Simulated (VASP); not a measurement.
```
CELL_PARAMETERS angstrom
      1.78565    -3.09284     0.00000
      1.78565     3.09284     0.00000
      0.00000     0.00000     6.52434
ATOMIC_POSITIONS crystal
  Ti 0.00000 0.00000 0.00000
  Se 0.33333 0.66667 0.23707
  Se 0.66667 0.33333 0.76293
```

These are MS2 meta-GGA, VASP's PBE PAW potentials (set 64) (plane waves; VASP) values and carry that method's errors. Run with 520 eV cut-off, 10×10×5 Γ-centred mesh, first-order Methfessel-Paxton smearing of 0.10 eV, potentials Ti_sv Se.

Task: The ions and cell shape at fixed volume are relaxed. Which structure does the run end with?

Result: 
```
CELL_PARAMETERS angstrom
      1.77207    -3.06932     0.00000
      1.77207     3.06932     0.00000
      0.00000     0.00000     6.62475
ATOMIC_POSITIONS crystal
  Ti 0.00000 0.00000 0.00000
  Se 0.33333 0.66667 0.23080
  Se 0.66667 0.33333 0.76920
```
Space group P-3m1 (164), at a tolerance of 0.03 Å.

Task: How much energy does the relaxation gain?

Result: The energy (σ→0) changes by -4.1 meV/atom, in 7 ionic steps.

The compound is TiSe2 in the 1T layered structure. This cell is one point of a volume scan, at 1.03 of the reference volume. Symmetry was kept, so distortions that lower it aren't found.
